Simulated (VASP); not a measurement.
# NiO2: X-ray absorption with a core hole, part 2 of 4

Aim: an X-ray absorption edge of NiO2 by the supercell core-hole method. The cell has space group P-3m1, a computed entry that need not be the common form of this compound. The start is a computed cell from the Materials Project.

VASP 6.6.1, plane waves and PAW; the level of theory is named at each step.

So far: The starting structure; Supercell without a hole.

## 3. K edge, Wyckoff site O d, full hole

This step: supercell core-hole method, LDA, full hole, spin-polarised from an antiferromagnetic start, DFT+U (Ni d 5 eV); plane waves and PAW (O, Ni, O) (VASP 6.6.1).

One core electron is taken from the first atom, which POSCAR lists as a species of its own, and NELECT stays that of the neutral valence shell, so the cell is charged against a background. NBANDS covers the range above the edge. The first density still holds the charge taken from the core, which is what the BRMIX lines of the log report.

INCAR

```
SYSTEM = NiO2
PREC = Accurate
ENCUT = 400
EDIFF = 1E-06
NELM = 100
ISMEAR = 0
SIGMA = 0.05
LREAL = .FALSE.
ALGO = Normal
GGA = CA
NBANDS = 120
ISPIN = 2
MAGMOM = 0 2 2 -2 -2 0 0 0 0 0 0 0
LDAU = .TRUE.
LDAUTYPE = 2
LDAUL = -1 2 -1
LDAUU = 0 5 0
LDAUJ = 0 0 0
LDAUPRINT = 1
LASPH = .TRUE.
LMAXMIX = 4
LWAVE = .FALSE.
LCHARG = .FALSE.
KPAR = 4
ICORELEVEL = 2
CLNT = 1
CLN = 1
CLL = 0
CLZ = 1
CH_LSPEC = .TRUE.
CH_NEDOS = 1500
CH_SIGMA = 0.5
NELECT = 88
```

POSCAR

```
NiO2
1.0
   -1.3993909325      2.4238161948      4.6182730000
    1.3993909325     -2.4238161948      4.6182730000
    5.5975637300      0.0000000000      0.0000000000
O Ni O
1 4 7
Direct
    0.9803138333      0.3136471667      0.6666666666
    0.7500000000      0.7500000000      0.5000000000
    0.2500000000      0.2500000000      0.0000000000
    0.2500000000      0.2500000000      0.5000000000
    0.7500000000      0.7500000000      0.0000000000
    0.4803138334      0.8136471666      0.1666666667
    0.4803138334      0.8136471667      0.6666666666
    0.9803138334      0.3136471667      0.1666666666
    0.5196861666      0.1863528334      0.3333333333
    0.0196861666      0.6863528334      0.8333333334
    0.0196861666      0.6863528334      0.3333333333
    0.5196861666      0.1863528333      0.8333333333
```

KPOINTS

```
Automatic mesh
0
Gamma
4 4 3
0 0 0
```

Potentials, in the order of the species: O, Ni and O (PBE family, release 64).

On the command line:

```console
mpirun -np 8 vasp_std
```

What it wrote:

```text
[banner, memory and clock lines left out]
running    8 mpi-ranks, on    1 nodes
 distrk:  each k-point on    2 cores,    4 groups
 distr:  one band on    1 cores,    2 groups

 POSCAR found type information on POSCAR O NiO
 POSCAR found :  3 types and      12 ions
|                                                                             |
|           W    W    AA    RRRRR   N    N  II  N    N   GGGG   !!!           |
|           W    W   A  A   R    R  NN   N  II  NN   N  G    G  !!!           |
|           W    W  A    A  R    R  N N  N  II  N N  N  G       !!!           |
|           W WW W  AAAAAA  RRRRR   N  N N  II  N  N N  G  GGG   !            |
|           WW  WW  A    A  R   R   N   NN  II  N   NN  G    G                |
|           W    W  A    A  R    R  N    N  II  N    N   GGGG   !!!           |
|                                                                             |
|     For optimal performance we recommend to set                             |
|       NCORE = 2 up to number-of-cores-per-socket                            |
|     NCORE specifies how many cores store one orbital (NPAR=cpu/NCORE).      |
|     This setting can greatly improve the performance of VASP for DFT.       |
|     The default, NCORE=1 might be grossly inefficient on modern             |
|     multi-core architectures or massively parallel machines. Do your        |
|     Unfortunately you need to use the default for GW and RPA                |
|     calculations (for HF NCORE is supported but not extensively tested      |
|     yet).                                                                   |
|                                                                             |

 [... a notice as in an earlier step ...]

 LDA part: xc-table for (Slater(with rela. corr.)+CA(PZ))
 , standard interpolation
 [... a notice as in an earlier step ...]

 POSCAR, INCAR and KPOINTS ok, starting setup
 FFT: planning ... GRIDC
 FFT: planning ... GRID_SOFT
 FFT: planning ... GRID
 WAVECAR not read
 entering main loop
       N       E                     dE             d eps       ncg     rms          rms(c)
DAV:   1     0.687300791646E+03    0.68730E+03   -0.26292E+04 12624   0.746E+02
DAV:   2    -0.120390933075E+03   -0.80769E+03   -0.68740E+03 12528   0.238E+02
DAV:   3    -0.243864851226E+03   -0.12347E+03   -0.11440E+03 13968   0.991E+01
DAV:   4    -0.248340647955E+03   -0.44758E+01   -0.44393E+01 14376   0.197E+01
DAV:   5    -0.248382376876E+03   -0.41729E-01   -0.41714E-01 17040   0.179E+00BRMIX: very serious problems
 the old and the new charge density differ
 old charge density:    89.00000 new   88.00001
BRMIX: very serious problems
 the old and the new charge density differ
 old charge density:    89.00000 new   88.00001
BRMIX: very serious problems
 the old and the new charge density differ
 old charge density:    89.00000 new   88.00001
BRMIX: very serious problems
 the old and the new charge density differ
 old charge density:    89.00000 new   88.00001
    0.764E+01
DAV:   6    -0.254560804730E+03   -0.61784E+01   -0.83835E+01 17152   0.137E+02    0.124E+02
DAV:   7    -0.211267679028E+03    0.43293E+02   -0.39400E+01 14920   0.819E+01    0.336E+01
DAV:   8    -0.213057354043E+03   -0.17897E+01   -0.17712E+01 15320   0.340E+01    0.196E+01
DAV:   9    -0.212719502272E+03    0.33785E+00   -0.11181E+01 14496   0.281E+01    0.137E+01
DAV:  10    -0.212938483333E+03   -0.21898E+00   -0.27113E+00 14544   0.191E+01    0.840E+00
DAV:  11    -0.213489764137E+03   -0.55128E+00   -0.11040E+00 14104   0.712E+00    0.628E+00
DAV:  12    -0.213834198133E+03   -0.34443E+00   -0.46239E-01 14904   0.637E+00    0.362E+00
DAV:  13    -0.213995303601E+03   -0.16111E+00   -0.39564E-01 15464   0.464E+00    0.206E+00
DAV:  14    -0.214001757573E+03   -0.64540E-02   -0.21411E-01 15920   0.308E+00    0.875E-01
DAV:  15    -0.214013906075E+03   -0.12149E-01   -0.88472E-02 14440   0.179E+00    0.571E-01
DAV:  16    -0.214015241222E+03   -0.13351E-02   -0.13364E-02 14512   0.110E+00    0.472E-01
DAV:  17    -0.214016171462E+03   -0.93024E-03   -0.47263E-03 14352   0.634E-01    0.283E-01
DAV:  18    -0.214016819349E+03   -0.64789E-03   -0.20025E-03 15304   0.243E-01    0.156E-01
DAV:  19    -0.214017194297E+03   -0.37495E-03   -0.92476E-04 15312   0.200E-01    0.109E-01
DAV:  20    -0.214017340543E+03   -0.14625E-03   -0.56967E-04 15880   0.123E-01    0.575E-02
DAV:  21    -0.214017465127E+03   -0.12458E-03   -0.32538E-04 16184   0.880E-02    0.440E-02
DAV:  22    -0.214017546717E+03   -0.81590E-04   -0.24221E-04 16656   0.829E-02    0.285E-02
DAV:  23    -0.214017583609E+03   -0.36892E-04   -0.14160E-04 16432   0.656E-02    0.217E-02
DAV:  24    -0.214017600679E+03   -0.17070E-04   -0.84995E-05 15776   0.524E-02    0.131E-02
DAV:  25    -0.214017609736E+03   -0.90571E-05   -0.47258E-05 16048   0.294E-02    0.861E-03
DAV:  26    -0.214017613704E+03   -0.39679E-05   -0.21514E-05 15552   0.196E-02    0.608E-03
DAV:  27    -0.214017615256E+03   -0.15517E-05   -0.98067E-06 14672   0.129E-02    0.414E-03
DAV:  28    -0.214017615760E+03   -0.50407E-06   -0.32454E-06 11696   0.624E-03
   1 F= -.21401762E+03 E0= -.21401762E+03  d E =-.887547E-16  mag=    -0.0000
 Starting Core_Hole_Spec
 Ending Core_Hole_Spec
```

The job ended after 1.7 min (8 MPI ranks of AMD EPYC 9R45, shared host; peak memory 2.3 GiB; 14 min of CPU time).

From OUTCAR (step 3):

```text
NELECT = 88

 ion  position               nearest neighbor table
   1  0.980  0.314  0.667-   4 1.88   2 1.88   3 1.88
   2  0.750  0.750  0.500-   7 1.88   6 1.88  11 1.88   1 1.88  10 1.88   9 1.88   5 2.80   5 2.80
                             3 2.80   4 2.80   4 2.80   3 2.80
   3  0.250  0.250  0.000-   8 1.88  12 1.88   9 1.88   1 1.88  10 1.88   6 1.88   4 2.80   4 2.80
                             2 2.80   5 2.80   5 2.80   2 2.80
   4  0.250  0.250  0.500-  12 1.88   7 1.88   1 1.88   9 1.88   8 1.88  11 1.88   3 2.80   3 2.80
                             2 2.80   5 2.80   2 2.80   5 2.80
   5  0.750  0.750  0.000-  10 1.88   8 1.88  12 1.88  11 1.88   6 1.88   7 1.88   2 2.80   2 2.80
                             3 2.80   4 2.80   3 2.80   4 2.80
   6  0.480  0.814  0.167-   2 1.88   5 1.88   3 1.88
   7  0.480  0.814  0.667-   2 1.88   4 1.88   5 1.88
   8  0.980  0.314  0.167-   3 1.88   5 1.88   4 1.88
   9  0.520  0.186  0.333-   3 1.88   4 1.88   2 1.88
  10  0.020  0.686  0.833-   5 1.88   2 1.88   3 1.88
  11  0.020  0.686  0.333-   5 1.88   2 1.88   4 1.88
  12  0.520  0.186  0.833-   4 1.88   3 1.88   5 1.88

The static configuration has the point symmetry C_1h.

 Found     26 irreducible k-points:

   k-points           NKPTS =     26   k-points in BZ     NKDIM =     26   number of bands    NBANDS=    120

atom =   2  type =  2  l = 2

 onsite density matrix

spin component  1

  0.8484 -0.0001 -0.0001 -0.1721  0.0000
 -0.0001  0.7237  0.0132 -0.0005 -0.2013
 -0.0001  0.0132  0.9857 -0.0002  0.0091
 -0.1721 -0.0005 -0.0002  0.7772 -0.0002
  0.0000 -0.2013  0.0091 -0.0002  0.8386

spin component  2

  0.8484 -0.0001 -0.0001 -0.1721  0.0000
 -0.0001  0.7237  0.0132 -0.0004 -0.2013
 -0.0001  0.0132  0.9857 -0.0002  0.0091
 -0.1721 -0.0004 -0.0002  0.7772 -0.0002
  0.0000 -0.2013  0.0091 -0.0002  0.8386

 occupancies and eigenvectors

  o =  0.5712  v =  0.0000  0.0000  0.0000  0.0000  0.0000 -0.0032 -0.7977  0.0386 -0.0049 -0.6018      0.0000  0.0000  0.0000  0.0000  0.0000  0.0000  0.0000  0.0000  0.0000  0.0000
  o =  0.5712  v = -0.0036 -0.7977  0.0385 -0.0055 -0.6018  0.0000  0.0000  0.0000  0.0000  0.0000      0.0000  0.0000  0.0000  0.0000  0.0000  0.0000  0.0000  0.0000  0.0000  0.0000
  o =  0.6371  v =  0.0000  0.0000  0.0000  0.0000  0.0000  0.6314 -0.0045  0.0009  0.7754 -0.0038      0.0000  0.0000  0.0000  0.0000  0.0000  0.0000  0.0000  0.0000  0.0000  0.0000
  o =  0.6371  v =  0.6314 -0.0050  0.0009  0.7754 -0.0042  0.0000  0.0000  0.0000  0.0000  0.0000      0.0000  0.0000  0.0000  0.0000  0.0000  0.0000  0.0000  0.0000  0.0000  0.0000
  o =  0.9862  v = -0.0106 -0.0665  0.9862  0.0078  0.1513  0.0000  0.0000  0.0000  0.0000  0.0000      0.0000  0.0000  0.0000  0.0000  0.0000  0.0000  0.0000  0.0000  0.0000  0.0000
  o =  0.9862  v =  0.0000  0.0000  0.0000  0.0000  0.0000 -0.0116 -0.0670  0.9860  0.0087  0.1520      0.0000  0.0000  0.0000  0.0000  0.0000  0.0000  0.0000  0.0000  0.0000  0.0000
  o =  0.9886  v =  0.7753  0.0025  0.0137 -0.6314 -0.0014  0.0000  0.0000  0.0000  0.0000  0.0000      0.0000  0.0000  0.0000  0.0000  0.0000  0.0000  0.0000  0.0000  0.0000  0.0000
  o =  0.9886  v =  0.0000  0.0000  0.0000  0.0000  0.0000  0.7753  0.0029  0.0152 -0.6314 -0.0019      0.0000  0.0000  0.0000  0.0000  0.0000  0.0000  0.0000  0.0000  0.0000  0.0000
  o =  0.9906  v =  0.0040 -0.5994 -0.1607 -0.0027  0.7841  0.0000  0.0000  0.0000  0.0000  0.0000      0.0000  0.0000  0.0000  0.0000  0.0000  0.0000  0.0000  0.0000  0.0000  0.0000
  o =  0.9906  v =  0.0000  0.0000  0.0000  0.0000  0.0000  0.0047 -0.5993 -0.1615 -0.0032  0.7840      0.0000  0.0000  0.0000  0.0000  0.0000  0.0000  0.0000  0.0000  0.0000  0.0000

atom =   3  type =  2  l = 2

 onsite density matrix

spin component  1

  0.8412 -0.0126 -0.0076 -0.1943 -0.0043
 -0.0126  0.7629 -0.0064 -0.0232 -0.1799
 -0.0076 -0.0064  0.9860 -0.0111 -0.0044
 -0.1943 -0.0232 -0.0111  0.7363 -0.0127
 -0.0043 -0.1799 -0.0044 -0.0127  0.8460

spin component  2

  0.8412 -0.0126 -0.0076 -0.1944 -0.0043
 -0.0126  0.7629 -0.0064 -0.0232 -0.1799
 -0.0076 -0.0064  0.9860 -0.0111 -0.0044
 -0.1944 -0.0232 -0.0111  0.7362 -0.0127
 -0.0043 -0.1799 -0.0044 -0.0127  0.8460

 occupancies and eigenvectors

  o =  0.5703  v =  0.0000  0.0000  0.0000  0.0000  0.0000  0.5201  0.4000  0.0374  0.6908  0.3014      0.0000  0.0000  0.0000  0.0000  0.0000  0.0000  0.0000  0.0000  0.0000  0.0000
  o =  0.5703  v =  0.5199  0.4005  0.0374  0.6905  0.3018  0.0000  0.0000  0.0000  0.0000  0.0000      0.0000  0.0000  0.0000  0.0000  0.0000  0.0000  0.0000  0.0000  0.0000  0.0000
  o =  0.6360  v =  0.0000  0.0000  0.0000  0.0000  0.0000 -0.3161  0.6716 -0.0002 -0.3890  0.5457      0.0000  0.0000  0.0000  0.0000  0.0000  0.0000  0.0000  0.0000  0.0000  0.0000
  o =  0.6361  v = -0.3164  0.6713 -0.0003 -0.3895  0.5455  0.0000  0.0000  0.0000  0.0000  0.0000      0.0000  0.0000  0.0000  0.0000  0.0000  0.0000  0.0000  0.0000  0.0000  0.0000
  o =  0.9864  v =  0.1311 -0.0390 -0.9855 -0.0585  0.0819  0.0000  0.0000  0.0000  0.0000  0.0000      0.0000  0.0000  0.0000  0.0000  0.0000  0.0000  0.0000  0.0000  0.0000  0.0000
  o =  0.9865  v =  0.0000  0.0000  0.0000  0.0000  0.0000  0.1322 -0.0387 -0.9853 -0.0593  0.0815      0.0000  0.0000  0.0000  0.0000  0.0000  0.0000  0.0000  0.0000  0.0000  0.0000
[...]
0.0001  0.0002  0.9771  0.0002  0.0001
 -0.1802  0.0003  0.0002  0.7563  0.0001
 -0.0000 -0.1805  0.0001  0.0001  0.8439

spin component  2

  0.8441  0.0001  0.0001 -0.1802 -0.0000
  0.0001  0.7557  0.0002  0.0003 -0.1805
  0.0001  0.0002  0.9771  0.0002  0.0001
 -0.1802  0.0003  0.0002  0.7562  0.0001
 -0.0000 -0.1805  0.0001  0.0001  0.8439

 occupancies and eigenvectors

  o =  0.6139  v =  0.0000  0.0000  0.0000  0.0000  0.0000  0.2146 -0.7375  0.0003  0.2737 -0.5789      0.0000  0.0000  0.0000  0.0000  0.0000  0.0000  0.0000  0.0000  0.0000  0.0000
  o =  0.6140  v = -0.2325  0.7286 -0.0003 -0.2965  0.5719  0.0000  0.0000  0.0000  0.0000  0.0000      0.0000  0.0000  0.0000  0.0000  0.0000  0.0000  0.0000  0.0000  0.0000  0.0000
  o =  0.6148  v =  0.0000  0.0000  0.0000  0.0000  0.0000 -0.5793 -0.2734  0.0007 -0.7372 -0.2150      0.0000  0.0000  0.0000  0.0000  0.0000  0.0000  0.0000  0.0000  0.0000  0.0000
  o =  0.6148  v =  0.5723  0.2962 -0.0007  0.7283  0.2330  0.0000  0.0000  0.0000  0.0000  0.0000      0.0000  0.0000  0.0000  0.0000  0.0000  0.0000  0.0000  0.0000  0.0000  0.0000
  o =  0.9771  v = -0.0016 -0.0000 -1.0000  0.0005 -0.0009  0.0000  0.0000  0.0000  0.0000  0.0000      0.0000  0.0000  0.0000  0.0000  0.0000  0.0000  0.0000  0.0000  0.0000  0.0000
  o =  0.9771  v =  0.0000  0.0000  0.0000  0.0000  0.0000  0.0025  0.0005  1.0000 -0.0013  0.0003      0.0000  0.0000  0.0000  0.0000  0.0000  0.0000  0.0000  0.0000  0.0000  0.0000
  o =  0.9856  v =  0.6105 -0.3893 -0.0017 -0.4799  0.4954  0.0000  0.0000  0.0000  0.0000  0.0000      0.0000  0.0000  0.0000  0.0000  0.0000  0.0000  0.0000  0.0000  0.0000  0.0000
  o =  0.9856  v =  0.0000  0.0000  0.0000  0.0000  0.0000 -0.5759  0.4205  0.0020  0.4527 -0.5352      0.0000  0.0000  0.0000  0.0000  0.0000  0.0000  0.0000  0.0000  0.0000  0.0000
  o =  0.9857  v =  0.4957  0.4794 -0.0005 -0.3890 -0.6109  0.0000  0.0000  0.0000  0.0000  0.0000      0.0000  0.0000  0.0000  0.0000  0.0000  0.0000  0.0000  0.0000  0.0000  0.0000
  o =  0.9857  v =  0.0000  0.0000  0.0000  0.0000  0.0000  0.5354  0.4522 -0.0019 -0.4203 -0.5763      0.0000  0.0000  0.0000  0.0000  0.0000  0.0000  0.0000  0.0000  0.0000  0.0000

 the core state eigenenergies are
   1-  1s   -569.1526
   2-  1s  -8203.7863  2s   -973.8149  2p   -836.6935  3s   -101.8521  3p    -62.1740

   3-  1s  -8203.8218  2s   -973.8494  2p   -836.7282  3s   -101.8791  3p    -62.2003

   4-  1s  -8203.7860  2s   -973.8146  2p   -836.6932  3s   -101.8520  3p    -62.1740

   5-  1s  -8203.4366  2s   -973.4931  2p   -836.3700  3s   -101.4715  3p    -61.7909

   6-  1s   -504.4476
   7-  1s   -504.4334
   8-  1s   -504.4484
   9-  1s   -505.6489
  10-  1s   -504.3652
  11-  1s   -504.3571
  12-  1s   -504.3662

 E-fermi :   1.8240

 spin component 1
 k-point     1 :       0.0000    0.0000    0.0000
  band No.  band energies     occupation
    ...
     40       0.4175      1.00000
     41       0.4627      1.00000
     42       0.8423      1.00000
     43       0.9030      1.00000
     44       1.2628      1.00000
     45       2.7079      0.00000
     46       3.1390      0.00000
     47       3.1399      0.00000
     48       3.5062      0.00000
     49       3.5365      0.00000
    ...

 k-point     2 :       0.2500    0.0000    0.0000
  band No.  band energies     occupation
    ...
     40       0.4518      1.00000
     41       0.6373      1.00000
     42       0.7810      1.00000
     43       0.8449      1.00000
     44       1.3587      1.00000
     45       2.6707      0.00000
     46       2.9259      0.00000
     47       3.0693      0.00000
     48       3.3657      0.00000
     49       3.4943      0.00000
    ...

 k-point     3 :       0.5000    0.0000    0.0000
  band No.  band energies     occupation
    ...
     40       0.6479      1.00000
     41       0.7502      1.00000
     42       0.8876      1.00000
     43       1.0097      1.00000
     44       1.1427      1.00000
     45       2.5894      0.00000
     46       2.6684      0.00000
     47       2.9602      0.00000
     48       3.2076      0.00000
     49       3.3551      0.00000
    ...

 k-point     4 :       0.0000    0.2500    0.0000
  band No.  band energies     occupation
    ...
     40       0.5989      1.00000
     41       0.7302      1.00000
     42       0.8418      1.00000
     43       0.8810      1.00000
     44       1.3998      1.00000
     45       2.5675      0.00000
     46       2.9121      0.00000
     47       3.0537      0.00000
     48       3.2385      0.00000
     49       3.4891      0.00000
    ...

  Total      -32.1289445    -32.1740823    -29.5464729     -0.0204393      0.0059858      0.0062239
  in kB     -410.7699957   -411.3470843   -377.7529807     -0.2613180      0.0765291      0.0795731
  external PRESSURE =    -399.9566869 kB  Pullay stress =       0.0000000 kB

 POSITION                                       TOTAL-FORCE (eV/Angst)
 -----------------------------------------------------------------------------------
      2.79878      1.61588      5.97587         0.000785      0.002228     -0.045696
      2.79878      0.00000      6.92741        -0.004255     -1.334014      0.464025
      0.00000      0.00000      2.30914         1.156472      0.666781      0.461759
      2.79878      0.00000      2.30914        -1.158393      0.662662      0.463493
      0.00000      0.00000      6.92741         0.002951      0.001095      0.081515
      1.39939     -0.80794      5.97587         0.084907     -0.041490      1.201482
      4.19817     -0.80794      5.97587        -0.087423     -0.047843      1.204577
     -0.00000      1.61588      5.97587         0.004989      0.096817      1.201284
      1.39939      0.80794      3.26068        -0.007020     -0.004409     -1.792821
      5.59756     -1.61588      3.26068         0.036612     -0.015761     -1.080048
      2.79878     -1.61588      3.26068        -0.035464     -0.022829     -1.079814
      4.19817      0.80794      3.26068         0.005838      0.036763     -1.079758
 -----------------------------------------------------------------------------------
    total drift:                               -0.000068      0.000147     -0.000007

  FREE ENERGIE OF THE ION-ELECTRON SYSTEM (eV)
  ---------------------------------------------------
  free  energy   TOTEN  =      -214.0176157596 eV

  energy  without entropy=     -214.0176157596  energy(sigma->0) =     -214.01761576

[... 6 parts as in an earlier step ...]

[... 8 further parts left out ...]
```

This step gave:

```yaml
free_energy_toten: -214.0176 eV
fermi_energy: 1.824 eV
```

The imaginary dielectric function times 10^5 has structure finer than the step of the table below, so its rows give means over 1 eV, whole bins alone (the curve runs from 512 to 557 eV). Peaks (eV: height): xx 517.6: 76.7, 531.6: 51.3, 553.3: 24.4; yy 517.7: 76.7, 531.6: 51.3, 537.5: 15.2, 554.3: 20.7; zz 517.3: 55.1, 531.3: 52.5, 534.7: 24.5, 543.5: 18.8.

Smoothed further by a Gaussian, to a width of roughly 1 to 1.2 eV in all; heights scale with one over the cell volume; the energy axis is the program's own, and the fall at its high end is where NBANDS ends. Table of imaginary dielectric function times 10^5 by photon energy; means over each step:

```csv
photon energy (eV),xx,yy,zz
514,5.9e-4,7.0e-4,0.00405
515,0.0791,0.0887,0.493
516,2.73,2.70,6.41
517,42.4,41.4,41.0
518,56.9,57.5,28.5
519,7.26,7.29,1.82
520,0.0871,0.0803,0.0219
521,8.8e-5,0,0
522,0,0,0
523,1.4e-4,5.4e-4,0.00105
524,0.0597,0.0999,0.0937
525,1.23,1.07,0.815
526,3.71,4.09,3.31
527,10.5,9.75,8.57
528,21.0,21.9,17.0
529,36.1,35.2,22.8
530,38.7,38.9,24.5
531,44.9,44.4,45.2
532,46.7,47.5,34.0
533,22.4,22.5,18.8
534,12.5,12.0,21.8
535,10.4,10.8,22.0
536,6.92,6.66,12.4
537,12.1,12.2,8.64
538,10.6,10.9,5.14
539,6.00,5.68,3.45
540,9.05,8.62,5.69
541,7.68,8.09,6.37
542,6.32,5.96,11.9
543,5.15,5.72,17.2
544,4.98,5.52,16.3
545,5.84,5.06,12.8
546,6.44,5.97,10.5
547,5.57,5.77,7.29
548,5.29,5.38,8.58
549,6.42,6.56,12.1
550,9.81,9.48,11.3
551,11.4,11.7,9.30
552,14.6,17.0,7.83
553,22.8,20.1,9.31
554,22.9,20.3,9.77
555,12.9,13.5,6.06
556,1.57,1.70,0.922
```

The smoothed xx curve reaches a tenth of its top at about 516 eV.

(Continued in part 3 of 4.)

[Lines on the potential files, build, host, timing and source positions are cut from VASP's logs without a mark.]

[Logs are printed without paths, hosts, clocks, repeated set-up lines and the standing remarks that a program may print on its own settings, such as how far it seeks lower states.]

[Hosts, paths, dates, database ids (printed as entryN), source tags and the programs' standing remarks are cut or masked in the printed files.]
